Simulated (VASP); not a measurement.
Calculation: PBE GGA, VASP's PBE PAW potentials (set 64) (plane waves; VASP).

VASP ran on this input.

INCAR:
```
! general
SYSTEM  = PbO2
PREC    = Accurate
ENCUT   = 620
LREAL   = .FALSE.
LASPH   = .TRUE.

! electronic loop
EDIFF   = 1E-6
NELM    = 100
ALGO    = Normal
LMAXMIX = 4

! smearing
ISMEAR  = 0
SIGMA   = 0.05

! functional
GGA     = PE

! ions
IBRION  = 2
NSW     = 40
ISIF    = 3
EDIFFG  = -0.02
PSTRESS = 100

! output
LWAVE   = .FALSE.
LCHARG  = .FALSE.
```

POSCAR:
```
PbO2
1
    4.9080117240     0.0000000000     0.0000000000
    0.0000000000     4.9080117240     0.0000000000
    0.0000000000     0.0000000000     3.4276223129
Pb O
2 4
Direct
  0.0000000000   0.0000000000   0.0000000000
  0.5000000000   0.5000000000   0.5000000000
  0.3068820728   0.3068820728   1.0000000000
  0.8068820728   0.1931179272   0.5000000000
  0.1931179272   0.8068820728   0.5000000000
  0.6931179272   0.6931179272   0.0000000000
```

**KPOINTS**
```
Automatic
0
Gamma
5 5 7
```

POTCAR, in this order: Pb_d O (PBE.64 set). Program: vasp_std.

Output of the run:

OUTCAR:
```
 ion  position               nearest neighbor table
   1  0.000  0.000  0.000-   3 2.13   6 2.13   5 2.18   4 2.18   4 2.18   5 2.18   2 3.87   2 3.87
                             2 3.87   2 3.87   2 3.87   2 3.87   2 3.87   2 3.87
   2  0.500  0.500  0.500-   4 2.13   5 2.13   3 2.18   6 2.18   3 2.18   6 2.18   1 3.87   1 3.87
                             1 3.87   1 3.87   1 3.87   1 3.87   1 3.87   1 3.87
   3  0.307  0.307  0.000-   1 2.13   2 2.18   2 2.18
   4  0.807  0.193  0.500-   2 2.13   1 2.18   1 2.18
   5  0.193  0.807  0.500-   2 2.13   1 2.18   1 2.18
   6  0.693  0.693  0.000-   1 2.13   2 2.18   2 2.18
  LATTYP: Found a simple tetragonal cell.
 ALAT       =     4.9080117240
 C/A-ratio  =     0.6983728861
 Subroutine PRICEL returns:
 Original cell was already a primitive cell.
 Subroutine GETGRP returns: Found 16 space group operations
The static configuration has the point symmetry D_2h.
 The point group associated with its full space group is D_4h.
The dynamic configuration has the point symmetry D_2h.
 Subroutine INISYM returns: Found 16 space group operations
 Subroutine IBZKPT returns following result:
 Found     24 irreducible k-points:

 Following reciprocal coordinates:
            Coordinates               Weight
  0.000000  0.000000  0.000000      1.000000
...
```

### OSZICAR
```
       N       E                     dE             d eps       ncg     rms          rms(c)
DAV:   1     0.747963911908E+03    0.74796E+03   -0.29212E+04  1488   0.233E+03
DAV:   2     0.693803008239E+02   -0.67858E+03   -0.65465E+03  1635   0.603E+02
DAV:   3    -0.328536722492E+02   -0.10223E+03   -0.99432E+02  1909   0.246E+02
DAV:   4    -0.373372110879E+02   -0.44835E+01   -0.44652E+01  1773   0.545E+01
DAV:   5    -0.375387376750E+02   -0.20153E+00   -0.20145E+00  2007   0.111E+01    0.142E+01
DAV:   6    -0.316772480605E+02    0.58615E+01   -0.25643E+01  2279   0.587E+01    0.444E+00
DAV:   7    -0.317196521231E+02   -0.42404E-01   -0.17645E+00  1673   0.104E+01    0.276E+00
DAV:   8    -0.317169263693E+02    0.27258E-02   -0.47574E-01  2342   0.739E+00    0.119E+00
DAV:   9    -0.316865530524E+02    0.30373E-01   -0.12535E-01  2415   0.469E+00    0.131E-01
DAV:  10    -0.316881068993E+02   -0.15538E-02   -0.10483E-02  1651   0.629E-01    0.114E-01
DAV:  11    -0.316880890395E+02    0.17860E-04   -0.43314E-04  2365   0.232E-01    0.384E-02
DAV:  12    -0.316880771238E+02    0.11916E-04   -0.58850E-05  2267   0.749E-02    0.146E-02
DAV:  13    -0.316880730718E+02    0.40519E-05   -0.20355E-05  2143   0.577E-02    0.355E-03
DAV:  14    -0.316880740237E+02   -0.95186E-06   -0.29568E-06  1383   0.176E-02
   1 F= -.26534677E+02 E0= -.26534634E+02  d E =-.265347E+02
```

### OUTCAR
```
------------------------ aborting loop because EDIFF is reached ----------------------------------------
  FORCE on cell =-STRESS in cart. coord.  units (eV):
  Direction    XX          YY          ZZ          XY          YZ          ZX
  --------------------------------------------------------------------------------------
  Total        5.0533174      5.0533174      5.0646831      0.0000000      0.0000000      0.0000000
  in kB       98.0579961     98.0579961     98.2785447      0.0000000      0.0000000      0.0000000
  external PRESSURE =      -1.8684877 kB  Pullay stress =     100.0000000 kB
  volume of cell :       82.57
      direct lattice vectors                 reciprocal lattice vectors
     4.908011724  0.000000000  0.000000000     0.203748495  0.000000000  0.000000000
     0.000000000  4.908011724  0.000000000     0.000000000  0.203748495  0.000000000
     0.000000000  0.000000000  3.427622313     0.000000000  0.000000000  0.291747430
 POSITION                                       TOTAL-FORCE (eV/Angst)
 -----------------------------------------------------------------------------------
      0.00000      0.00000      0.00000         0.000000      0.000000      0.000000
      2.45401      2.45401      1.71381         0.000000      0.000000      0.000000
      1.50618      1.50618      0.00000         0.010008      0.010008      0.000000
      3.96019      0.94783      1.71381         0.010008     -0.010008     -0.000000
      0.94783      3.96019      1.71381        -0.010008      0.010008      0.000000
      3.40183      3.40183      0.00000        -0.010008     -0.010008     -0.000000
 -----------------------------------------------------------------------------------
    total drift:                               -0.000000     -0.000000     -0.000000
  FREE ENERGIE OF THE ION-ELECTRON SYSTEM (eV)
  ---------------------------------------------------
  free  energy   TOTEN  =       -31.6880740237 eV

  energy  without entropy=      -31.6879879350  energy(sigma->0) =      -31.68803098
  enthalpy is  TOTEN    =       -26.5346774799 eV   P V=        5.1533965439

 reached required accuracy - stopping structural energy minimisation
```
(Selected blocks of OUTCAR.)

The compound is PbO2 in the rutile structure. It was relaxed first under an external pressure of 10 GPa. The relaxation keeps the tetragonal symmetry, so the cell can't distort to the CaCl2 type, and the run doesn't show that rutile is the stable phase at this pressure; real PbO2 transforms to denser structures under compression.
